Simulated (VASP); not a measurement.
Level of theory: PBEsol GGA, VASP's PBE PAW potentials (set 64) (plane waves; VASP).

VASP input:

File POSCAR:
```
ZnCl2
1
    3.6710166097     0.0000000000     0.0000000000
    0.0000000000     3.6710166097     0.0000000000
    0.0000000000     0.0000000000    10.8675374352
Zn Cl
2 4
Direct
  0.0000000000   0.0000000000   1.0000000000
  0.5000000000   0.5000000000   0.5000000000
  0.5000000000   0.0000000000   0.1229904440
  0.5000000000   0.0000000000   0.6229904440
  0.0000000000   0.5000000000   0.3770095560
  0.0000000000   0.5000000000   0.8770095560
```

**INCAR**
```
! general
SYSTEM   =  ZnCl2
PREC     =  Accurate
ENCUT    =  400
LREAL    =  .False.
LASPH    =  .True.   ! aspherical one-centre terms

! electronic loop
EDIFF    =  1E-6   ! SCF stop (eV)
NELM     =  100   ! most electronic steps
ALGO     =  Normal
LMAXMIX  =  4

! smearing
ISMEAR   =  0
SIGMA    =  0.05

! functional
GGA      =  PS

! ions
IBRION   =  2   ! conjugate gradients
NSW      =  60
ISIF     =  3
EDIFFG   =  -0.02   ! ionic stop

! output
LWAVE    =  .False.
LCHARG   =  .False.
```

### KPOINTS
```
K-points
0
Gamma
 6 6 2
0 0 0
```

POTCAR, in this order: Zn Cl (PBE.64 set). Program: vasp_std.

Output of the run:

OSZICAR:
```
       N       E                     dE             d eps       ncg     rms          rms(c)
DAV:   1     0.414212128760E+03    0.41421E+03   -0.21098E+04  1240   0.148E+03
DAV:   2     0.304493972178E+02   -0.38376E+03   -0.37281E+03  1470   0.353E+02
DAV:   3    -0.175254101185E+02   -0.47975E+02   -0.47787E+02  1464   0.133E+02
DAV:   4    -0.187734793792E+02   -0.12481E+01   -0.12464E+01  1443   0.247E+01
DAV:   5    -0.187993659014E+02   -0.25887E-01   -0.25884E-01  1493   0.352E+00    0.111E+01
DAV:   6    -0.178636418795E+02    0.93572E+00   -0.17926E+00  1898   0.526E+01    0.851E+00
DAV:   7    -0.178955035305E+02   -0.31862E-01   -0.25486E+00  1580   0.994E+00    0.256E+00
DAV:   8    -0.178496450493E+02    0.45858E-01   -0.38967E-01  1636   0.978E+00    0.821E-01
DAV:   9    -0.178480101041E+02    0.16349E-02   -0.64778E-02  1678   0.521E+00    0.285E-01
DAV:  10    -0.178483033188E+02   -0.29321E-03   -0.90804E-03  1670   0.150E+00    0.923E-02
DAV:  11    -0.178485166410E+02   -0.21332E-03   -0.13744E-03  1478   0.255E-01    0.549E-02
DAV:  12    -0.178486277826E+02   -0.11114E-03   -0.19328E-04  1812   0.201E-01    0.360E-02
DAV:  13    -0.178485956401E+02    0.32143E-04   -0.16581E-04  1898   0.215E-01    0.583E-03
DAV:  14    -0.178485984931E+02   -0.28530E-05   -0.19692E-05  1473   0.280E-02    0.785E-03
DAV:  15    -0.178485993943E+02   -0.90123E-06   -0.18438E-06  1139   0.768E-03
   1 F= -.17848599E+02 E0= -.17848599E+02  d E =-.178486E+02
       N       E                     dE             d eps       ncg     rms          rms(c)
DAV:   1    -0.178516159693E+02   -0.30175E-02   -0.88759E-02  1268   0.210E+00    0.333E-01
DAV:   2    -0.178500963416E+02    0.15196E-02   -0.52113E-03  1617   0.105E+00    0.173E-01
DAV:   3    -0.178496299023E+02    0.46644E-03   -0.68637E-04  1672   0.223E-01    0.737E-02
DAV:   4    -0.178495483646E+02    0.81538E-04   -0.12280E-04  1675   0.127E-01    0.260E-02
DAV:   5    -0.178495513944E+02   -0.30298E-05   -0.41553E-05  1402   0.467E-02    0.118E-02
DAV:   6    -0.178495520856E+02   -0.69119E-06   -0.85229E-07   928   0.823E-03
   2 F= -.17849552E+02 E0= -.17849552E+02  d E =-.952691E-03
       N       E                     dE             d eps       ncg     rms          rms(c)
DAV:   1    -0.178699384534E+02   -0.20387E-01   -0.79963E-01  1254   0.629E+00    0.100E+00
DAV:   2    -0.178560918795E+02    0.13847E-01   -0.47282E-02  1610   0.314E+00    0.518E-01
DAV:   3    -0.178518906492E+02    0.42012E-02   -0.62190E-03  1665   0.667E-01    0.221E-01
DAV:   4    -0.178511386388E+02    0.75201E-03   -0.10864E-03  1668   0.383E-01    0.790E-02
DAV:   5    -0.178511608498E+02   -0.22211E-04   -0.36918E-04  1417   0.139E-01    0.359E-02
DAV:   6    -0.178511660067E+02   -0.51569E-05   -0.95236E-06  1479   0.256E-02    0.113E-02
DAV:   7    -0.178511678253E+02   -0.18186E-05   -0.13656E-06   969   0.126E-02    0.296E-03
DAV:   8    -0.178511680691E+02   -0.24376E-06   -0.86544E-07   837   0.848E-03
   3 F= -.17851168E+02 E0= -.17851168E+02  d E =-.256867E-02
```

OUTCAR:
```
------------------------ aborting loop because EDIFF is reached ----------------------------------------
  FORCE on cell =-STRESS in cart. coord.  units (eV):
  Direction    XX          YY          ZZ          XY          YZ          ZX
  --------------------------------------------------------------------------------------
  Total       -0.0581253     -0.0581253      0.0543030      0.0000000      0.0000000      0.0000000
  in kB       -0.6386627     -0.6386627      0.5966652      0.0000000      0.0000000      0.0000000
  external PRESSURE =      -0.2268867 kB  Pullay stress =       0.0000000 kB
  volume of cell :      145.82
      direct lattice vectors                 reciprocal lattice vectors
     3.649895255  0.000000000  0.000000000     0.273980465  0.000000000  0.000000000
     0.000000000  3.649895255  0.000000000     0.000000000  0.273980465  0.000000000
     0.000000000  0.000000000 10.945688323     0.000000000  0.000000000  0.091360175
  FREE ENERGIE OF THE ION-ELECTRON SYSTEM (eV)
  ---------------------------------------------------
  free  energy   TOTEN  =       -17.8511680691 eV

  energy  without entropy=      -17.8511680691  energy(sigma->0) =      -17.85116807

 reached required accuracy - stopping structural energy minimisation
```
(Selected blocks of OUTCAR.)

### CONTCAR
```
ZnCl2
   1.00000000000000
     3.6498952545522139    0.0000000000000000    0.0000000000000000
     0.0000000000000000    3.6498952545522139    0.0000000000000000
     0.0000000000000000    0.0000000000000000   10.9456883227247843
  Zn              Cl
     2     4
Direct
     0.0000000000000000    0.0000000000000000    0.0000000000000000
     0.5000000000000000    0.5000000000000000    0.5000000000000000
     0.5000000000000000    0.0000000000000000    0.1234493273007194
     0.5000000000000000    0.0000000000000000    0.6234493273007193
     0.0000000000000000    0.5000000000000000    0.3765506726992806
     0.0000000000000000    0.5000000000000000    0.8765506726992807
```

Without a dispersion term in the relaxation, distances and binding between the weakly bound layers, chains or molecules are unreliable, and so is what depends on them.

The structure comes from a computed database's ZnCl2 entry (P4_2/nmc); how it stands against other phases isn't given here. This run relaxes it. Symmetry was kept, so distortions that lower it aren't found. The start is the result of an earlier pass.
